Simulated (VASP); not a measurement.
# LuSb (NiAs type) (P6_3/mmc) in VASP: further runs, part 2 of 2

VASP 6.6.1. Earlier steps stand in the parts before.

## Step 3: Single point, LDA

The input, INCAR:

```
ALGO = Normal ; EDIFF = 1E-6
ENCUT = 520 ; GGA = CA
ISIF = 2 ; ISMEAR = -1
LASPH = True ; LCHARG = False
LREAL = False ; LWAVE = False
NBANDS = 38 ; NELM = 80
PREC = Accurate ; SIGMA = 0.1
```

The input, KPOINTS:

```
k-points
0
Gamma
  9 9 5
```

The input, POSCAR:

```
LuSb
1.0
    3.0270474779      0.0000000000      0.0000000000
   -1.5135237389      2.6215000143      0.0000000000
    0.0000000000      0.0000000000      8.8130863673
Lu Sb
2 2
Direct
    0.0000000000      0.0000000000      0.0000000000
    0.0000000000      0.0000000000      0.5000000000
    0.3333333333      0.6666666667      0.2500000000
    0.6666666667      0.3333333333      0.7500000000
```

Potentials or basis: VASP PAW PBE potentials, release 64 (Lu, Sb).

Launch:

```console
$ cat potpaw_PBE.64/Lu/POTCAR potpaw_PBE.64/Sb/POTCAR > POTCAR
$ mpirun -np 1 vasp_std > vasp.out
```

OUTCAR:

```text
EDIFF = 1E-6
   ENCUT = 520
   GGA = CA
   ISIF = 2
   ISMEAR = -1
   LASPH = True
   LREAL = False
   NELM = 80
   PREC = Accurate

 ion  position               nearest neighbor table
   1  0.000  0.000  0.000-   3 2.81   4 2.81   3 2.81   4 2.81   4 2.81   3 2.81
   2  0.000  0.000  0.500-   3 2.81   4 2.81   3 2.81   4 2.81   4 2.81   3 2.81
   3  0.333  0.667  0.250-   1 2.81   2 2.81   1 2.81   2 2.81   1 2.81   2 2.81
   4  0.667  0.333  0.750-   1 2.81   2 2.81   1 2.81   2 2.81   1 2.81   2 2.81

  LATTYP: Found a hexagonal cell.
 ALAT       =     3.0270474779
 C/A-ratio  =     2.9114463621

  Lattice vectors:

 A1 = (   3.0270474779,   0.0000000000,   0.0000000000)
 A2 = (  -1.5135237389,   2.6215000143,   0.0000000000)
 A3 = (   0.0000000000,   0.0000000000,   8.8130863673)

Analysis of symmetry for initial positions (statically):
=====================================================================
 Subroutine PRICEL returns:
 Original cell was already a primitive cell.

 Routine SETGRP: Setting up the symmetry group for a
 hexagonal supercell.

 Subroutine GETGRP returns: Found 24 space group operations
 (whereof 12 operations were pure point group operations)
 out of a pool of 24 trial point group operations.

The static configuration has the point symmetry D_3d.
 The point group associated with its full space group is D_6h.

Analysis of symmetry for dynamics (positions and initial velocities):
=====================================================================
 Subroutine PRICEL returns:
 Original cell was already a primitive cell.

 Routine SETGRP: Setting up the symmetry group for a
 hexagonal supercell.

 Subroutine GETGRP returns: Found 24 space group operations
 (whereof 12 operations were pure point group operations)
 out of a pool of 24 trial point group operations.

The dynamic configuration has the point symmetry D_3d.
 The point group associated with its full space group is D_6h.
[... 115 lines left out ...]
   NUPDOWN=      -1.0000    fix difference up-down
   EMIN   =  10.00;   EMAX   =-10.00  energy-range for DOS
   EFERMI =   0.00;   METHOD = LEGACY
   ISMEAR =    -1;   SIGMA  =   0.10  broadening in eV -4-tet -1-fermi 0-gaus
   EFERMI_NEDOS =   21; number of points for ismear=-14 and -15
   IALGO  =     38    algorithm
   IMIX   =      4    mixing-type and parameters
     AMIX     =   0.40;   BMIX     =  1.00
     AMIX_MAG =   1.60;   BMIX_MAG =  1.00
  volume/ion in A,a.u.               =      17.48       117.99
  Fermi-wavevector in a.u.,A,eV,Ry     =   1.555582  2.939623 32.923853  2.419835
  Thomas-Fermi vector in A             =   2.659502
   LORBIT       =      0    0 simple, 1 ext, 2 COOP (PROOUT), +10 PAW based schemes
   GGA     = CA    functional components
   LHFCALC =     F    Hartree Fock is set to
   AEXX    =    0.0000 exact exchange contribution
   IVDW    =     0    specifies the selected vdW correction
   LEPSILON=     F    determine dielectric tensor
   LRPA    =     F    only Hartree local field effects (RPA)
 non-spin polarized calculation
  energy-cutoff  :      520.00
  volume of cell :       69.94
 maximum number of plane-waves:      1905
 NGX is ok and might be reduce to    24
   NGX = 11   NGY = 11   NGZ = 33

 number of electron      60.0000028 magnetization

 Free energy of the ion-electron system (eV)
  ---------------------------------------------------
  ext. energy  EPLUGINS =         0.00000000
  ---------------------------------------------------
  free energy    TOTEN  =       -19.55963684 eV

  energy without entropy =      -19.49712943  energy(sigma->0) =      -19.52838313

 E-fermi :   9.4592     XC(G=0): -13.0732

 val. band max:        9.4585603597   @ k =   0.2222   0.0000   0.4000
 cond. band min:       9.4826508640   @ k =   0.4444   0.1111   0.4000
 fundamental gap:      0.0240905043
 Fermi energy:         9.4591568769

 k-point     1 :       0.0000    0.0000    0.0000
  band No.  band energies     occupation
      1     -45.7224      2.00000
      2     -45.7218      2.00000
      3     -17.2079      2.00000
      4     -17.0828      2.00000
      5     -16.0148      2.00000
      6     -16.0148      2.00000
[... 973 lines left out ...]
     37      14.4104      0.00000
     38      16.2065      0.00000

 [... further k-points ...]
[... 5 lines left out ...]
  --------------------------------------------------------------------------------------
  -------------------------------------------------------------------------------------
  Total       20.4239634     20.4239634     20.5504686      0.0000000      0.0000000      0.0000000
  in kB      467.9004705    467.9004705    470.7986280      0.0000000      0.0000000      0.0000000
  external PRESSURE =     468.8665230 kB  Pullay stress =       0.0000000 kB

 VOLUME and BASIS-vectors are now :
 -----------------------------------------------------------------------------
  energy-cutoff  :      520.00
  volume of cell :       69.94
      direct lattice vectors                 reciprocal lattice vectors
     3.027047478  0.000000000  0.000000000     0.330354911  0.190730497  0.000000000
    -1.513523739  2.621500014  0.000000000     0.000000000  0.381460994  0.000000000
     0.000000000  0.000000000  8.813086367     0.000000000  0.000000000  0.113467627

 POSITION                                       TOTAL-FORCE (eV/Angst)
 -----------------------------------------------------------------------------------
      0.00000      0.00000      0.00000         0.000000      0.000000     -0.000000
      0.00000      0.00000      4.40654        -0.000000      0.000000     -0.000000
     -0.00000      1.74767      2.20327        -0.000000     -0.000000      0.000000
      1.51352      0.87383      6.60981         0.000000      0.000000      0.000000
 -----------------------------------------------------------------------------------
    total drift:                               -0.000000      0.000000      0.000000

  FREE ENERGIE OF THE ION-ELECTRON SYSTEM (eV)
  ---------------------------------------------------
  free  energy   TOTEN  =       -19.5596368372 eV

  energy  without entropy=      -19.4971294302  energy(sigma->0) =      -19.52838313
```

stdout:

```text
POSCAR found type information on POSCAR LuSb
 POSCAR found :  2 types and       4 ions
 scaLAPACK will be used
 -----------------------------------------------------------------------------
|                                                                             |
|                                                                             |
|     You enforced a specific xc type in the INCAR file but a different       |
|     I HOPE YOU KNOW WHAT YOU ARE DOING!                                     |
|                                                                             |
 -----------------------------------------------------------------------------

 LDA part: xc-table for (Slater(with rela. corr.)+CA(PZ))
 , standard interpolation
 POSCAR, INCAR and KPOINTS ok, starting setup
 FFT: planning ... GRIDC
 FFT: planning ... GRID_SOFT
 FFT: planning ... GRID
 WAVECAR not read
 entering main loop
```

It took 80 s on 1 thread of Intel Xeon Platinum 8488C (Sapphire Rapids), shared host; peak memory 0.22 GiB.

What came out:

```
Free energy            : -19.5596 eV
Pressure               : 46.9 GPa
Band gap on the k mesh : zero (bands 30 and 31 overlap by 3.07 eV)
```

Caveat: the PAW data sets were made with another functional, which shifts forces and pressure a little; spin-orbit coupling is left out, which moves the levels of the heavy elements.
